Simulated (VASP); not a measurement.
Method: PBEsol GGA, VASP's PBE PAW potentials (set 64) (plane waves; VASP).

The input files of a VASP run:

### KPOINTS
```
Automatic mesh
0
Gamma
12 12 12
0 0 0
```

File POSCAR:
```
FeCo
5.5961620
  0.5000000145   0.0000000000   0.0000000000
  0.0000000000   0.5000000145   0.0000000000
  0.0000000000   0.0000000000   0.5000000145
Fe Co
1 1
direct
  0.0000000000   0.0000000000   0.0000000000
  0.5000000000   0.5000000000   0.5000000000
```

### INCAR
```
! general
SYSTEM  = FeCo
PREC    = Accurate
ENCUT   = 530
LREAL   = .FALSE.   ! projection in real space or not
LASPH   = .TRUE.   ! aspherical one-centre terms

! electronic loop
EDIFF   = 1E-7
NELM    = 100
ALGO    = Normal   ! blocked Davidson
LMAXMIX = 4

! smearing
ISMEAR  = 1   ! Methfessel-Paxton
SIGMA   = 0.1   ! width (eV)

! functional
GGA     = PS   ! PBEsol

! spin
ISPIN   = 2
MAGMOM  = 2.7 1.8

! ions
IBRION  = 6   ! finite differences
NSW     = 1   ! most ionic steps
ISIF    = 3
POTIM   = 0.015   ! step
NFREE   = 2

! output
LWAVE   = .FALSE.
LCHARG  = .FALSE.
LORBIT  = 10
```

POTCAR, in this order: Fe Co (PBE.64 set). Program: vasp_std.

The resulting files:

OUTCAR:
```


   1 f  =    7.657198 THz    48.111596 2PiTHz  255.416642 cm-1    31.667613 meV

   2 f  =    7.657198 THz    48.111596 2PiTHz  255.416642 cm-1    31.667613 meV

   3 f  =    7.657198 THz    48.111596 2PiTHz  255.416642 cm-1    31.667613 meV

   4 f/i=    0.000333 THz     0.002090 2PiTHz    0.011096 cm-1     0.001376 meV

   5 f/i=    0.000333 THz     0.002090 2PiTHz    0.011096 cm-1     0.001376 meV

   6 f/i=    0.000333 THz     0.002090 2PiTHz    0.011096 cm-1     0.001376 meV

 ELASTIC MODULI CONTR FROM IONIC RELAXATION (kBar)
 Direction    XX          YY          ZZ          XY          YZ          ZX
 --------------------------------------------------------------------------------
 XX           0.0000      0.0000      0.0000      0.0000      0.0000      0.0000
 YY           0.0000      0.0000      0.0000      0.0000      0.0000      0.0000
 ZZ           0.0000      0.0000      0.0000      0.0000      0.0000      0.0000
 XY           0.0000      0.0000      0.0000      0.0000      0.0000      0.0000
 YZ           0.0000      0.0000      0.0000      0.0000      0.0000      0.0000
 ZX           0.0000      0.0000      0.0000      0.0000      0.0000      0.0000
 --------------------------------------------------------------------------------

 TOTAL ELASTIC MODULI (kBar)
 Direction    XX          YY          ZZ          XY          YZ          ZX
 --------------------------------------------------------------------------------
 XX        3185.3164   1774.4163   1774.4163      0.0000      0.0000     -0.0000
 YY        1774.4163   3185.3164   1774.4163      0.0000      0.0000     -0.0000
 ZZ        1774.4163   1774.4163   3185.3164      0.0000      0.0000      0.0000
 XY           0.0000      0.0000      0.0000   1488.5844      0.0000      0.0000
 YZ           0.0000      0.0000      0.0000      0.0000   1488.5844      0.0000
 ZX          -0.0000     -0.0000      0.0000      0.0000      0.0000   1488.5844
 --------------------------------------------------------------------------------
```
(Selected blocks of OUTCAR.)

Finite-difference elastic constants of metals are sensitive to mesh and smearing; shear constants can be off by tens of GPa.

The structure was generated: FeCo was put into the CsCl type (Pm-3m), which need not be its known phase. It was relaxed first, which changed the volume by +7 %.
